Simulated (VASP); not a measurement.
# SnGeO4 (Cmmm) in VASP: settings compared

The runs below take SnGeO4 through relaxation of cell and atoms, with LDA, PBEsol, PBE.

All numbers are computed with VASP 6.6.1; they aren't measurements. Logs are shortened: lines on timing, memory, paths and dates and some standing lists are left out, and cuts for length are marked.

## Step 1: Starting point

Symmetry: Cmmm, No. 65, orthorhombic system. Conventional cell: a = 6.456 Å, b = 6.456 Å, c = 3.073 Å, α = 90.00°, β = 90.00°, γ = 90.00°. Ge (site symmetry mmm) is surrounded by 6 O at 1.98 Å. Sn (site symmetry mmm) has 6 O at 1.98 Å as nearest neighbours. O (site symmetry 2mm) is surrounded by 1 Ge at 1.98 Å and 2 Sn at 1.98 Å. O (site symmetry m2m) is surrounded by 1 Sn at 1.98 Å and 2 Ge at 1.98 Å.

The cell comes from a database or a generator and needn't be the stable form of this composition.

## Step 2: Relaxation of cell and atoms, LDA

Contents of INCAR:

```
SYSTEM = SnGeO4
  ALGO = Fast
  EDIFF = 1E-7
  EDIFFG = -0.005
  ENCUT = 300
  GGA = CA
  IBRION = 2
  ISIF = 3
  ISMEAR = 0
  KPAR = 2
  LASPH = .True.
  LCHARG = .False.
  LREAL = .False.
  LWAVE = .False.
  NELM = 80
  NSW = 60
  PREC = Accurate
  SIGMA = 0.02
```

Contents of KPOINTS:

```
k-points
0
Gamma
  6 4 4
  0 0 0
```

Contents of POSCAR:

```
SnGeO4
1.0
    0.0000000000      0.0000000000      3.0730953300
    4.5651570100      0.0000000000      0.0000000000
    0.0000000000      4.5651570100      0.0000000000
Ge Sn O
1 1 4
Direct
    0.5000000000      0.5000000000      0.5000000000
    0.0000000000      0.0000000000      0.0000000000
    0.5000000000      0.1940277000      0.8059723000
    0.5000000000      0.8059723000      0.1940277000
    0.0000000000      0.3059723000      0.3059723000
    0.0000000000      0.6940277000      0.6940277000
```

Potentials or basis: VASP PAW LDA potentials, release 64 (Ge_d, Sn_d, O).

Launch:

```
cat potpaw_LDA.64/Ge_d/POTCAR potpaw_LDA.64/Sn_d/POTCAR potpaw_LDA.64/O/POTCAR > POTCAR
mpirun -np 2 vasp_std > vasp.out
```

OUTCAR:

```text
SYSTEM = SnGeO4
   EDIFF = 1E-7
   EDIFFG = -0.005
   ENCUT = 300
   GGA = CA
   IBRION = 2
   ISIF = 3
   ISMEAR = 0
   LASPH = .True.
   LREAL = .False.
   NELM = 80
   NSW = 60
   PREC = Accurate

 ion  position               nearest neighbor table
   1  0.500  0.500  0.500-   3 1.98   4 1.98   5 1.98   6 1.98   5 1.98   6 1.98
   2  0.000  0.000  0.000-   5 1.98   6 1.98   3 1.98   4 1.98   3 1.98   4 1.98
   3  0.500  0.194  0.806-   1 1.98   2 1.98   2 1.98
   4  0.500  0.806  0.194-   1 1.98   2 1.98   2 1.98
   5  0.000  0.306  0.306-   2 1.98   1 1.98   1 1.98
   6  0.000  0.694  0.694-   2 1.98   1 1.98   1 1.98

  LATTYP: Found a simple tetragonal cell.
 ALAT       =     4.5651570100
 C/A-ratio  =     0.6731631187

  Lattice vectors:

 A1 = (   4.5651570100,   0.0000000000,   0.0000000000)
 A2 = (   0.0000000000,   4.5651570100,   0.0000000000)
 A3 = (   0.0000000000,   0.0000000000,   3.0730953300)

Analysis of symmetry for initial positions (statically):
=====================================================================
 Subroutine PRICEL returns:
 Original cell was already a primitive cell.

 Routine SETGRP: Setting up the symmetry group for a
 simple tetragonal supercell.

 Subroutine GETGRP returns: Found  8 space group operations
 (whereof  8 operations were pure point group operations)
 out of a pool of 16 trial point group operations.

The static configuration has the point symmetry D_2h.

Analysis of symmetry for dynamics (positions and initial velocities):
=====================================================================
 Subroutine PRICEL returns:
 Original cell was already a primitive cell.

 Routine SETGRP: Setting up the symmetry group for a
 simple tetragonal supercell.

 Subroutine GETGRP returns: Found  8 space group operations
 (whereof  8 operations were pure point group operations)
 out of a pool of 16 trial point group operations.

The dynamic configuration has the point symmetry D_2h.

 Subroutine INISYM returns: Found  8 space group operations
 (whereof  8 operations are pure point group operations),
 and found     1 'primitive' translations

----------------------------------------------------------------------------------------

                                     Primitive cell

  volume of cell :      64.0453

  direct lattice vectors                    reciprocal lattice vectors
     0.000000000  0.000000000  3.073095330     0.000000000  0.000000000  0.325404809
[... 115 lines left out ...]
  volume/ion in A,a.u.               =      10.67        72.03
  Fermi-wavevector in a.u.,A,eV,Ry     =   1.527262  2.886106 31.735973  2.332528
  Thomas-Fermi vector in A             =   2.635182
   LORBIT       =      0    0 simple, 1 ext, 2 COOP (PROOUT), +10 PAW based schemes
   GGA     = CA    functional components
   LHFCALC =     F    Hartree Fock is set to
   AEXX    =    0.0000 exact exchange contribution
   IVDW    =     0    specifies the selected vdW correction
   LEPSILON=     F    determine dielectric tensor
   LRPA    =     F    only Hartree local field effects (RPA)
 conjugate gradient relaxation of ions
 non-spin polarized calculation
 RMM-DIIS sequential band-by-band and
 Gauss-broadening in eV      SIGMA  =   0.02
  energy-cutoff  :      300.00
  volume of cell :       64.05
 maximum number of plane-waves:       776
 NGX is ok and might be reduce to    18
   NGX =  9   NGY = 13   NGZ = 13

--------------------------------------- Ionic step        1  -------------------------------------------

 number of electron      51.9999998 magnetization

 Free energy of the ion-electron system (eV)
  ---------------------------------------------------
  ext. energy  EPLUGINS =         0.00000000
  ---------------------------------------------------
  free energy    TOTEN  =       -42.87715585 eV

  energy without entropy =      -42.87715585  energy(sigma->0) =      -42.87715585

------------------------ aborting loop because EDIFF is reached ----------------------------------------

  FORCE on cell =-STRESS in cart. coord.  units (eV):
  Direction    XX          YY          ZZ          XY          YZ          ZX
  --------------------------------------------------------------------------------------
  -------------------------------------------------------------------------------------
  Total      -18.6774554    -18.6774554    -18.3901201      2.3537429      0.0000000      0.0000000
  in kB     -467.2408646   -467.2408646   -460.0527986     58.8819426      0.0000000      0.0000000
  external PRESSURE =    -464.8448426 kB  Pullay stress =       0.0000000 kB
[... 27 lines left out ...]
--------------------------------------- Ionic step        2  -------------------------------------------

 number of electron      51.9999968 magnetization

 E-fermi :  13.6562     XC(G=0): -15.0316

 val. band max:       13.5601835487   @ k =   0.5000   0.5000   0.0000
 cond. band min:      21.1078745751   @ k =   0.0000   0.0000   0.0000
 fundamental gap:      7.5476910264
 Fermi energy:        13.6562307851

 k-point     1 :       0.0000    0.0000    0.0000
  band No.  band energies     occupation
      1     -12.5508      2.00000
      2     -11.8230      2.00000
      3      -9.9355      2.00000
      4      -9.5879      2.00000
      5      -9.5465      2.00000
      6      -9.4105      2.00000
[... 880 lines left out ...]
  FREE ENERGIE OF THE ION-ELECTRON SYSTEM (eV)
  ---------------------------------------------------
  free  energy   TOTEN  =       -44.1912433123 eV

  energy  without entropy=      -44.1912433123  energy(sigma->0) =      -44.19124331

[... ionic steps 4 to 13 ...]

--------------------------------------- Ionic step       14  -------------------------------------------

 number of electron      51.9999936 magnetization

------------------------ aborting loop because EDIFF is reached ----------------------------------------
[... 75 lines left out ...]
--------------------------------------- Ionic step       16  -------------------------------------------

 number of electron      51.9999936 magnetization

 Free energy of the ion-electron system (eV)
  ---------------------------------------------------
  ext. energy  EPLUGINS =         0.00000000
  ---------------------------------------------------
  free energy    TOTEN  =       -44.64991853 eV

  energy without entropy =      -44.64991853  energy(sigma->0) =      -44.64991853

 E-fermi :   7.4190     XC(G=0): -12.8913

 val. band max:        7.2818892058   @ k =   0.0000   0.0000   0.0000
 cond. band min:       9.8760338071   @ k =   0.0000   0.0000   0.0000
 fundamental gap:      2.5941446012
 Fermi energy:         7.4190425371

 k-point     1 :       0.0000    0.0000    0.0000
  band No.  band energies     occupation
      1     -16.8518      2.00000
      2     -16.5010      2.00000
      3     -16.5008      2.00000
      4     -16.3764      2.00000
      5     -16.3088      2.00000
      6     -13.9362      2.00000
[... 840 lines left out ...]
  FREE ENERGIE OF THE ION-ELECTRON SYSTEM (eV)
  ---------------------------------------------------
  free  energy   TOTEN  =       -44.6499185319 eV

  energy  without entropy=      -44.6499185319  energy(sigma->0) =      -44.64991853

 reached required accuracy - stopping structural energy minimisation
```

It took 2.8 min on 2 MPI ranks of Intel Xeon Platinum 8488C (Sapphire Rapids), shared host; peak memory 0.15 GiB.

The run converged, but a check on its numbers failed (symmetry, net force, bounds or a known fault of this set-up), so they aren't taken as properties of the crystal.

Caveat: the cutoff lies under the usual one of these potentials, so the numbers hold a large basis-set error; spin-orbit coupling is left out, which moves the levels of the heavy elements.

(Continued in part 2 of 2.)
